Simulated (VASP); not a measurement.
Level of theory: PBE GGA, VASP's PBE PAW potentials (set 64) (plane waves; VASP 6.6.1).

The input files of a VASP run:

File KPOINTS:
```
kpoints
0
gamma
 6 6 4
0 0 0
```

POSCAR:
```
SnSe2
1.0
  1.8588647564  -3.3538004329   0.0000000000
  1.8588647564   3.3538004329   0.0000000000
  0.0000000000   0.0000000000   6.6196999398
Sn Se
1 2
Cartesian
  0.0000000000   0.0000000000   6.6196999398
  1.8588647564   1.1179357135   1.5312650017
  1.8588647564  -1.1179357135   5.0884349381
```

**INCAR**
```
ALGO  =  Normal
EDIFF  =  1E-7
ENCUT  =  480
GGA  =  PE
ISIF  =  2
ISMEAR  =  0
LASPH  =  .TRUE.
LCHARG  =  .FALSE.
LMAXMIX  =  4
LREAL  =  .FALSE.
LWAVE  =  .FALSE.
NELM  =  100
PREC  =  Accurate
SIGMA  =  0.05
SYSTEM  =  SnSe2
```

POTCAR, in this order: Sn_d Se (PBE.64 set). Program: vasp_std.

Output

**OUTCAR**
```
 ion  position               nearest neighbor table
   1  0.000  0.000  0.000-   3 2.66   2 2.66   3 2.66   2 2.66   2 2.71   3 2.71
   2  0.333  0.667  0.231-   1 2.66   1 2.66   1 2.71
   3  0.667  0.333  0.769-   1 2.66   1 2.66   1 2.71
  LATTYP: Found a base centered orthorhombic cell.
 ALAT       =     3.7177295128
 B/A-ratio  =     1.8042197106
 C/A-ratio  =     1.7805759986
 Subroutine PRICEL returns:
 Original cell was already a primitive cell.
 Subroutine GETGRP returns: Found  4 space group operations
The static configuration has the point symmetry C_2h.
The dynamic configuration has the point symmetry C_2h.
 Subroutine INISYM returns: Found  4 space group operations
 Subroutine IBZKPT returns following result:
 Found     47 irreducible k-points:

 Following reciprocal coordinates:
            Coordinates               Weight
  0.000000  0.000000  0.000000      1.000000
  0.166667  0.000000  0.000000      4.000000
  0.333333  0.000000  0.000000      4.000000
  0.500000  0.000000  0.000000      2.000000
  0.166667  0.166667  0.000000      2.000000
  0.333333  0.166667  0.000000      4.000000
  0.500000  0.166667  0.000000      4.000000
 -0.333333  0.166667  0.000000      4.000000
 -0.166667  0.166667  0.000000      2.000000
  0.333333  0.333333  0.000000      2.000000
  0.500000  0.333333  0.000000      4.000000
 -0.333333  0.333333  0.000000      2.000000
  0.500000  0.500000  0.000000      1.000000
  0.000000  0.000000  0.250000      2.000000
  0.166667  0.000000  0.250000      4.000000
 -0.166667  0.000000  0.250000      4.000000
  0.333333  0.000000  0.250000      4.000000
 -0.333333  0.000000  0.250000      4.000000
  0.500000  0.000000  0.250000      4.000000
  0.166667  0.166667  0.250000      4.000000
  0.333333  0.166667  0.250000      4.000000
...
```

OSZICAR:
```
       N       E                     dE             d eps       ncg     rms          rms(c)
DAV:   1     0.188945488501E+03    0.18895E+03   -0.11961E+04  1614   0.160E+03
DAV:   2     0.727087691314E+01   -0.18167E+03   -0.17781E+03  1827   0.368E+02
DAV:   3    -0.114551828127E+02   -0.18726E+02   -0.18250E+02  1990   0.117E+02
DAV:   4    -0.120100220800E+02   -0.55484E+00   -0.55442E+00  2077   0.216E+01
DAV:   5    -0.120226239717E+02   -0.12602E-01   -0.12601E-01  2328   0.316E+00    0.524E+00
DAV:   6    -0.117580321046E+02    0.26459E+00   -0.60568E-01  2413   0.894E+00    0.340E+00
DAV:   7    -0.117346994085E+02    0.23333E-01   -0.18973E-01  2064   0.320E+00    0.964E-01
DAV:   8    -0.117342384272E+02    0.46098E-03   -0.15380E-02  2027   0.139E+00    0.280E-01
DAV:   9    -0.117347503014E+02   -0.51187E-03   -0.15669E-03  1889   0.328E-01    0.812E-02
DAV:  10    -0.117347637351E+02   -0.13434E-04   -0.13100E-04  2378   0.102E-01    0.322E-02
DAV:  11    -0.117347992452E+02   -0.35510E-04   -0.52962E-05  1730   0.452E-02    0.698E-03
DAV:  12    -0.117348004122E+02   -0.11671E-05   -0.23144E-06  2374   0.128E-02    0.623E-03
DAV:  13    -0.117348012680E+02   -0.85577E-06   -0.25374E-06  1715   0.967E-03    0.160E-03
DAV:  14    -0.117348013280E+02   -0.60013E-07   -0.10679E-07  1830   0.202E-03
   1 F= -.11734801E+02 E0= -.11734801E+02  d E =-.243293E-12
```

File OUTCAR:
```
------------------------ aborting loop because EDIFF is reached ----------------------------------------
  FORCE on cell =-STRESS in cart. coord.  units (eV):
  Direction    XX          YY          ZZ          XY          YZ          ZX
  --------------------------------------------------------------------------------------
  Total        3.5354249      1.8054161      2.9069967      0.0000000      0.1916695      0.0000000
  in kB       68.6276116     35.0456874     56.4289300      0.0000000      3.7205766      0.0000000
  external PRESSURE =      53.3674097 kB  Pullay stress =       0.0000000 kB
  volume of cell :       82.54
      direct lattice vectors                 reciprocal lattice vectors
     1.858864756 -3.353800433  0.000000000     0.268981376 -0.149084601  0.000000000
     1.858864756  3.353800433  0.000000000     0.268981376  0.149084601  0.000000000
     0.000000000  0.000000000  6.619699940     0.000000000  0.000000000  0.151064249
 POSITION                                       TOTAL-FORCE (eV/Angst)
 -----------------------------------------------------------------------------------
      0.00000      0.00000      0.00000         0.000000      0.000000      0.000000
      1.85886      1.11794      1.53127        -0.000000      0.064186      0.895892
      1.85886     -1.11794      5.08843        -0.000000     -0.064186     -0.895892
 -----------------------------------------------------------------------------------
    total drift:                                0.000000     -0.000000      0.000000
  FREE ENERGIE OF THE ION-ELECTRON SYSTEM (eV)
  ---------------------------------------------------
  free  energy   TOTEN  =       -11.7348013280 eV

  energy  without entropy=      -11.7348013280  energy(sigma->0) =      -11.73480133
```
(Selected blocks of OUTCAR.)

OUTCAR:
```
 val. band max:        3.5147108147   @ k =  -0.1667   0.1667   0.2500

 cond. band min:       4.2113298918   @ k =   0.5000   0.0000   0.5000


 Fermi energy:         3.7483621925

 k-point     1 :       0.0000    0.0000    0.0000
  band No.  band energies     occupation
      1     -17.7826      2.00000
      2     -17.7662      2.00000
      3     -17.7319      2.00000
      4     -17.7226      2.00000
      5     -17.7127      2.00000
      6     -10.4687      2.00000
      7      -8.8203      2.00000
      8      -2.3536      2.00000
      9       2.6837      2.00000
     10       2.9244      2.00000
     11       3.0898      2.00000
     12       3.1169      2.00000
     13       3.3353      2.00000
     14       4.7600      0.00000
     15       6.4385      0.00000
     16       7.9979      0.00000
     17       8.3499      0.00000

 k-point     2 :       0.1667    0.0000    0.0000
  band No.  band energies     occupation
      1     -17.7858      2.00000
      2     -17.7677      2.00000
      3     -17.7298      2.00000
      4     -17.7225      2.00000
      5     -17.7105      2.00000
      6     -10.1829      2.00000
      7      -8.6252      2.00000
      8      -2.3798      2.00000
      9       0.9683      2.00000
     10       1.9680      2.00000
     11       2.0477      2.00000
     12       3.0865      2.00000
     13       3.3446      2.00000
     14       5.8330      0.00000
     15       7.0818      0.00000
     16       8.4048      0.00000
     17       8.7864      0.00000

 k-point     3 :       0.3333    0.0000    0.0000
  band No.  band energies     occupation
      1     -17.8189      2.00000
      2     -17.7565      2.00000
      3     -17.7405      2.00000
      4     -17.7052      2.00000
      5     -17.6955      2.00000
      6      -9.4182      2.00000
      7      -8.2553      2.00000
      8      -3.0527      2.00000
      9      -0.5833      2.00000
     10       0.8313      2.00000
     11       1.1339      2.00000
...
```

Without a dispersion term in the relaxation, distances and binding between the weakly bound layers, chains or molecules are unreliable, and so is what depends on them. Unless said otherwise, spin-orbit coupling is left out, though it shifts the bands of the heavy elements here.

The compound is SnSe2 in the 1T layered structure. This cell was strained or had an atom moved on purpose.
